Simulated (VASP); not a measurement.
Method: PBEsol GGA, VASP's PBE PAW potentials (set 64) (plane waves; VASP).

A VASP calculation is set up with these files.

File KPOINTS:
```
Automatic mesh
0
Gamma
10 10 7
0 0 0
```

### POSCAR
```
NiTe
1
    3.9718754789    -0.0000000000     0.0000000000
   -1.9859377395     3.4397452301     0.0000000000
    0.0000000000     0.0000000000     5.1793253347
Ni Te
2 2
Direct
  0.0000000000   0.0000000000   0.0000000000
  0.0000000000   0.0000000000   0.5000000000
  0.3333330000   0.6666670000   0.2500000000
  0.6666670000   0.3333330000   0.7500000000
```

**INCAR**
```
! general
SYSTEM  = NiTe
PREC    = Accurate
ENCUT   = 400
LREAL   = F
LASPH   = T

! electronic loop
EDIFF   = 1E-7
NELM    = 100
ALGO    = Normal
LMAXMIX = 4

! smearing
ISMEAR  = -5

! functional
GGA     = PS

! ions
ISIF    = 2

! output
LWAVE   = F
LCHARG  = T
LORBIT  = 11
NEDOS   = 601

! other
LEFG    = T
```

POTCAR, in this order: Ni Te (PBE.64 set). Program: vasp_std.

Output of the run:

**OSZICAR**
```
       N       E                     dE             d eps       ncg     rms          rms(c)
DAV:   1     0.174512531063E+03    0.17451E+03   -0.11591E+04  2248   0.136E+03
DAV:   2    -0.964488757761E+01   -0.18416E+03   -0.17723E+03  2256   0.306E+02
DAV:   3    -0.210607085576E+02   -0.11416E+02   -0.10836E+02  2648   0.885E+01
DAV:   4    -0.214748275305E+02   -0.41412E+00   -0.41302E+00  2592   0.168E+01
DAV:   5    -0.214891882604E+02   -0.14361E-01   -0.14475E-01  2776   0.326E+00    0.180E+01
DAV:   6    -0.231686498920E+02   -0.16795E+01   -0.24863E+01  2456   0.905E+01    0.173E+01
DAV:   7    -0.202783567309E+02    0.28903E+01   -0.99268E+00  2472   0.719E+01    0.590E+00
DAV:   8    -0.203322283281E+02   -0.53872E-01   -0.12370E+00  2392   0.641E+00    0.297E+00
DAV:   9    -0.202876979083E+02    0.44530E-01   -0.12871E-01  2620   0.650E+00    0.171E+00
DAV:  10    -0.202882657798E+02   -0.56787E-03   -0.61688E-03  2376   0.634E-01    0.151E+00
DAV:  11    -0.202863119613E+02    0.19538E-02   -0.12857E-03  3240   0.318E-01    0.827E-01
DAV:  12    -0.202850262986E+02    0.12857E-02   -0.27025E-03  3352   0.769E-01    0.114E-01
DAV:  13    -0.202850375126E+02   -0.11214E-04   -0.38217E-04  2304   0.135E-01    0.763E-02
DAV:  14    -0.202850389716E+02   -0.14590E-05   -0.65986E-06  3068   0.240E-02    0.890E-02
DAV:  15    -0.202850423399E+02   -0.33683E-05   -0.77788E-05  3180   0.149E-01    0.326E-02
DAV:  16    -0.202850684828E+02   -0.26143E-04   -0.55242E-05  3420   0.654E-02    0.153E-02
DAV:  17    -0.202850570463E+02    0.11436E-04   -0.38098E-06  3344   0.290E-02    0.218E-02
DAV:  18    -0.202850513978E+02    0.56485E-05   -0.12738E-06  3384   0.139E-02    0.186E-02
DAV:  19    -0.202850509306E+02    0.46723E-06   -0.78748E-08  1152   0.336E-03    0.155E-02
DAV:  20    -0.202850516318E+02   -0.70123E-06   -0.34519E-08  1132   0.334E-03    0.942E-03
DAV:  21    -0.202850518669E+02   -0.23513E-06   -0.12467E-08  1128   0.943E-04    0.440E-03
DAV:  22    -0.202850513917E+02    0.47517E-06   -0.44951E-09  1132   0.101E-03    0.272E-03
DAV:  23    -0.202850508402E+02    0.55159E-06   -0.10267E-08  1132   0.138E-03    0.125E-03
DAV:  24    -0.202850508339E+02    0.63028E-08   -0.63269E-09  1124   0.838E-04
   1 F= -.20285051E+02 E0= -.20285051E+02  d E =0.000000E+00
```

**OUTCAR**
```
------------------------ aborting loop because EDIFF is reached ----------------------------------------
  FORCE on cell =-STRESS in cart. coord.  units (eV):
  Direction    XX          YY          ZZ          XY          YZ          ZX
  --------------------------------------------------------------------------------------
  Total       -0.0734019     -0.0734019     -0.1193103      0.0000000      0.0000000      0.0000000
  in kB       -1.6619684     -1.6619686     -2.7014281      0.0000000      0.0000000      0.0000000
  external PRESSURE =      -2.0084550 kB  Pullay stress =       0.0000000 kB
  volume of cell :       70.76
      direct lattice vectors                 reciprocal lattice vectors
     3.971875479  0.000000000  0.000000000     0.251770229  0.145359603  0.000000000
    -1.985937739  3.439745230  0.000000000     0.000000000  0.290719205  0.000000000
     0.000000000  0.000000000  5.179325335     0.000000000  0.000000000  0.193075340
  FREE ENERGIE OF THE ION-ELECTRON SYSTEM (eV)
  ---------------------------------------------------
  free  energy   TOTEN  =       -20.2850508339 eV

  energy  without entropy=      -20.2850508339  energy(sigma->0) =      -20.28505083

 total charge

# of ion       s       p       d       tot
------------------------------------------
    1        0.416   0.449   8.480   9.346
    2        0.416   0.449   8.480   9.346
    3        1.387   1.875   0.100   3.363
    4        1.387   1.875   0.100   3.363
--------------------------------------------------
tot          3.606   4.648  17.162  25.416

 Electric field gradients after diagonalization (V/A^2)
 (convention: |V_zz| > |V_xx| > |V_yy|)
----------------------------------------------------------------------
 ion       V_xx      V_yy      V_zz     asymmetry (V_yy - V_xx)/ V_zz
----------------------------------------------------------------------
   1       8.548     8.540   -17.088       0.000
   2       8.548     8.540   -17.088       0.000
   3     -17.945   -17.945    35.890       0.000
   4     -17.945   -17.945    35.890       0.000
```
(Selected blocks of OUTCAR.)

For a metal the tetrahedron method with Blöchl corrections gives inexact stress and forces.

The structure was generated: NiTe was put into the NiAs type type (P6_3/mmc), which need not be its known phase. It was relaxed first, which changed the volume by -19 %. The run is not spin-polarised, so no magnetic state was tried.
